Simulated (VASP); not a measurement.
All values below come from PBEsol GGA, VASP's PBE PAW potentials (set 64) (plane waves; VASP).

The input files of a VASP run:

INCAR:
```
ALGO = Normal
LASPH = .TRUE.   ! aspherical one-centre terms
ISMEAR = 0
LWAVE = .FALSE.
LCHARG = .FALSE.
ISIF = 2   ! forces and stress, cell fixed
GGA = PS   ! PBEsol
LREAL = .FALSE.   ! projection in real space or not
EDIFF = 1E-6   ! SCF stop (eV)
SYSTEM = BPO4
PREC = Accurate
SIGMA = 0.01   ! width (eV)
ENCUT = 400   ! plane-wave cut-off (eV)
NELM = 100   ! most electronic steps
```

POSCAR:
```
BPO4
1
   -2.1300020000     2.1300020000     3.2625930000
    2.1300020000    -2.1300020000     3.2625930000
    2.1300020000     2.1300020000    -3.2625930000
B P O
1 1 4
Direct
  0.2590800000   0.7431700000   0.4917300000
 -0.0210300000  -0.0171440000  -0.0367040000
  0.2745860000   0.3958630000   0.4236550000
  0.6216490000   0.0183180000   0.8965740000
  0.9845850000   0.8682740000   0.6044780000
  0.1311300000   0.7415200000   0.1202680000
```

File KPOINTS:
```
Automatic mesh
0
Gamma
 6 6 6
0 0 0
```

POTCAR, in this order: B P O (PBE.64 set). Program: vasp_std.

Output of the run:

**OUTCAR**
```
 ion  position               nearest neighbor table
   1  0.259  0.743  0.492-   3 1.41   6 1.42   4 1.46   5 1.52
   2  0.979  0.983  0.963-   5 1.40   4 1.46   6 1.51   3 1.64
   3  0.275  0.396  0.424-   1 1.41   2 1.64
   4  0.622  0.018  0.897-   2 1.46   1 1.46
   5  0.985  0.868  0.604-   2 1.40   1 1.52
   6  0.131  0.742  0.120-   1 1.42   2 1.51
  LATTYP: Found a body centered tetragonal cell.
 ALAT       =     4.2600040000
 C/A-ratio  =     1.5317323646
 Subroutine PRICEL returns:
 Original cell was already a primitive cell.
 Subroutine GETGRP returns: Found  1 space group operations
The static configuration has the point symmetry C_1 .
The dynamic configuration has the point symmetry C_1 .
 Subroutine INISYM returns: Found  1 space group operations
 Subroutine IBZKPT returns following result:
 Found    112 irreducible k-points:

 Following reciprocal coordinates:
            Coordinates               Weight
  0.000000  0.000000  0.000000      1.000000
  0.166667  0.000000  0.000000      2.000000
  0.000000  0.166667  0.000000      2.000000
  0.000000  0.166667 -0.166667      2.000000
  0.166667  0.000000 -0.166667      2.000000
  0.333333  0.000000  0.000000      2.000000
  0.000000  0.333333  0.000000      2.000000
  0.000000  0.333333 -0.333333      2.000000
  0.333333  0.000000 -0.333333      2.000000
  0.500000 -0.000000  0.000000      1.000000
 -0.000000  0.500000  0.000000      1.000000
  0.000000  0.500000  0.500000      1.000000
  0.500000  0.000000  0.500000      1.000000
  0.166667  0.166667  0.000000      2.000000
  0.000000  0.333333 -0.166667      2.000000
  0.166667  0.166667 -0.333333      2.000000
  0.333333  0.000000 -0.166667      2.000000
  0.333333  0.166667  0.000000      2.000000
 -0.000000  0.500000 -0.166667      2.000000
...
```

**OSZICAR**
```
       N       E                     dE             d eps       ncg     rms          rms(c)
DAV:   1     0.166179986793E+03    0.16618E+03   -0.15750E+04  4488   0.123E+03
DAV:   2    -0.436204762370E+02   -0.20980E+03   -0.20363E+03  6080   0.310E+02
DAV:   3    -0.514574894198E+02   -0.78370E+01   -0.78174E+01  5372   0.672E+01
DAV:   4    -0.515351021468E+02   -0.77613E-01   -0.77498E-01  5408   0.725E+00
DAV:   5    -0.515363679217E+02   -0.12658E-02   -0.12655E-02  5256   0.916E-01    0.261E+01
DAV:   6    -0.471018047514E+02    0.44346E+01   -0.15341E+01  5148   0.280E+01    0.134E+01
DAV:   7    -0.470068722630E+02    0.94932E-01   -0.68678E-01  5332   0.575E+00    0.405E+00
DAV:   8    -0.469833885828E+02    0.23484E-01   -0.40630E-02  5284   0.180E+00    0.126E+00
DAV:   9    -0.469837677413E+02   -0.37916E-03   -0.10701E-02  5332   0.915E-01    0.253E-01
DAV:  10    -0.469840074942E+02   -0.23975E-03   -0.68948E-04  5332   0.225E-01    0.110E-01
DAV:  11    -0.469840912537E+02   -0.83760E-04   -0.14947E-04  5356   0.991E-02    0.374E-02
DAV:  12    -0.469840944265E+02   -0.31727E-05   -0.21533E-05  5240   0.474E-02    0.149E-02
DAV:  13    -0.469840985067E+02   -0.40803E-05   -0.44229E-06  5308   0.193E-02    0.500E-03
DAV:  14    -0.469840990884E+02   -0.58169E-06   -0.13324E-06  3388   0.115E-02
   1 F= -.46984099E+02 E0= -.46984099E+02  d E =-.936140E-14
```

OUTCAR:
```
------------------------ aborting loop because EDIFF is reached ----------------------------------------
  FORCE on cell =-STRESS in cart. coord.  units (eV):
  Direction    XX          YY          ZZ          XY          YZ          ZX
  --------------------------------------------------------------------------------------
  Total        4.8786141      4.4010741      5.4064429     -1.2947494     -0.9269349     -5.8373173
  in kB      132.0152587    119.0930322    146.2983031    -35.0359098    -25.0828518   -157.9577601
  external PRESSURE =     132.4688647 kB  Pullay stress =       0.0000000 kB
  volume of cell :       59.21
      direct lattice vectors                 reciprocal lattice vectors
    -2.130002000  2.130002000  3.262593000     0.000000000  0.234741564  0.153252336
     2.130002000 -2.130002000  3.262593000     0.234741564  0.000000000  0.153252336
     2.130002000  2.130002000 -3.262593000     0.234741564  0.234741564  0.000000000
 POSITION                                       TOTAL-FORCE (eV/Angst)
 -----------------------------------------------------------------------------------
      2.07850      0.01627      1.66562         0.778217     -0.440433     -0.732362
      2.06010      2.04355      3.25780         6.240034      6.182523     -0.250432
      1.16071      0.64407      0.80519        -2.387834     -0.875194     -0.704731
      0.62461      3.19480     -0.83720         1.393399     -3.001401     -1.696903
      1.03980      1.53528      4.07296        -4.679616     -2.860055      4.016402
      1.55630     -1.04396      2.45472        -1.344199      0.994561     -0.631973
 -----------------------------------------------------------------------------------
    total drift:                               -0.000149     -0.000538      0.000316
  FREE ENERGIE OF THE ION-ELECTRON SYSTEM (eV)
  ---------------------------------------------------
  free  energy   TOTEN  =       -46.9840990884 eV

  energy  without entropy=      -46.9840990884  energy(sigma->0) =      -46.98409909
```
(Selected blocks of OUTCAR.)

OUTCAR:
```
 val. band max:        1.5695527689   @ k =   0.5000   0.0000   0.5000

 cond. band min:       8.8899666800   @ k =   0.0000   0.0000   0.0000


 Fermi energy:         1.6161889870

 k-point     1 :       0.0000    0.0000    0.0000
  band No.  band energies     occupation
      1     -20.5820      2.00000
      2     -17.3842      2.00000
      3     -16.9138      2.00000
      4     -15.8938      2.00000
      5      -9.6678      2.00000
      6      -6.2995      2.00000
      7      -6.0129      2.00000
      8      -5.2731      2.00000
      9      -2.4349      2.00000
     10      -1.5047      2.00000
     11      -0.7710      2.00000
     12      -0.3566      2.00000
     13       0.0485      2.00000
     14       0.1915      2.00000
     15       0.8238      2.00000
     16       1.2077      2.00000
     17       8.8900      0.00000
     18       9.7078      0.00000
     19      12.5049      0.00000
     20      12.7437      0.00000

 k-point     2 :       0.1667    0.0000    0.0000
  band No.  band energies     occupation
      1     -20.4536      2.00000
      2     -17.5405      2.00000
      3     -16.9985      2.00000
      4     -15.9595      2.00000
      5      -9.3824      2.00000
      6      -6.2278      2.00000
      7      -5.9763      2.00000
      8      -5.1453      2.00000
      9      -2.5041      2.00000
     10      -1.4877      2.00000
     11      -0.9311      2.00000
     12      -0.4001      2.00000
     13      -0.2728      2.00000
     14       0.2154      2.00000
     15       0.8829      2.00000
     16       1.1366      2.00000
     17       9.4036      0.00000
     18      10.0563      0.00000
     19      11.8942      0.00000
     20      12.8189      0.00000

 k-point     3 :       0.0000    0.1667    0.0000
  band No.  band energies     occupation
      1     -20.4882      2.00000
      2     -17.4020      2.00000
      3     -16.9291      2.00000
      4     -16.1381      2.00000
      5      -9.4275      2.00000
...
```

At this cut-off the stress carries a Pulay error, which pulls relaxed volumes low.

The structure comes from a computed database's BPO4 entry (I-4); how it stands against other phases isn't given here. The cell was not relaxed at this level, atoms are displaced from their ideal sites.
